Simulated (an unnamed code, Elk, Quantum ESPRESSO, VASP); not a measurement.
**One structure in several programs: La (P1, 4 atoms in the cell)**

Self-consistent single point, at a second geometry (atoms moved at random). First geometry:

```yaml
crystal:
  lattice:
    - [1.88500, -3.26492, 0.00000]
    - [1.88500, 3.26492, 0.00000]
    - [0.00000, 0.00000, 12.16000]
  atoms:
    - { symbol: La, position: [0.00000, 0.00000, 0.50000] }
    - { symbol: La, position: [0.00000, 0.00000, 0.00000] }
    - { symbol: La, position: [0.33333, 0.66667, 0.25000] }
    - { symbol: La, position: [0.66667, 0.33333, 0.75000] }
```

Second geometry:
```
La
1.0
    1.88500    -3.26492     0.00000
    1.88500     3.26492     0.00000
    0.00000     0.00000    12.16000
La
4
Direct
  0.98747   0.99596   0.50376
  0.99614   0.98691   0.99866
  0.33878   0.67238   0.25062
  0.67761   0.34475   0.74696
```

Shared settings, as the unnamed code writes them: kpoints.mp_grid.grid = 7 7 2; scf.occupations.method = fermi_dirac; scf.occupations.width = 0.0073 Ry. Potentials and cutoffs stand in the table.

```json
[
 {"code": "Elk", "model": "PBE, all-electron FP-LAPW, Elk's shipped species files, APW+lo basis with extra local orbitals", "ΔF from the first geometry (meV/atom)": "1.6", "pressure (GPa)": "–", "largest force (eV/Å)": "–", "cutoff": "rgkmax 7.5"},
 {"code": "VASP", "model": "PBE, VASP's PBE PAW potentials (set 64)", "ΔF from the first geometry (meV/atom)": "1.8", "pressure (GPa)": "-0.33", "largest force (eV/Å)": "0.135", "cutoff": "300 eV"},
 {"code": "Quantum ESPRESSO", "model": "PBE, GBRV 1.5 ultrasoft (PBE) pseudopotentials", "ΔF from the first geometry (meV/atom)": "1.8", "pressure (GPa)": "-0.05", "largest force (eV/Å)": "0.139", "cutoff": "40 Ry"},
 {"code": "unnamed code", "model": "PBE, default PAW files", "ΔF from the first geometry (meV/atom)": "1.7", "pressure (GPa)": "-0.22", "largest force (eV/Å)": "0.134", "cutoff": "default"}
]
```

Size of the force on each atom (eV/Å): Sizes of forces hide their directions.

| code | La1 | La2 | La3 | La4 |
|---|---|---|---|---|
| VASP | 0.135 | 0.047 | 0.019 | 0.109 |
| Quantum ESPRESSO | 0.139 | 0.048 | 0.019 | 0.114 |
| unnamed code | 0.134 | 0.047 | 0.018 | 0.109 |

A dash marks a value that a program does not give, or that is left out as unsure.

The spread over the programs that give each value: ΔF from the first geometry within 0.2 meV/atom; pressure within 0.28 GPa; largest force within 0.005 eV/Å.

Elk treats all electrons, but the usual bases taken here (sphere radii, linearisation, local orbitals, empty states) were not tested for convergence, so the values are no reference for the others. The unnamed code's pressure is given at a fixed set of plane waves, as the other plane-wave codes print theirs.

VASP's run is marked for a possible Pulay error in its stress at this cutoff; no cutoff test was made.

The starting cell has typed, rounded lattice constants, without a prior relaxation at this level. For this run, on top of that: atoms moved at random.

Left out of this page: CP2K and SIESTA (not drawn, or without a comparable value); FLEUR (stopped by limits of time or memory).

Keys are those of the unnamed code.
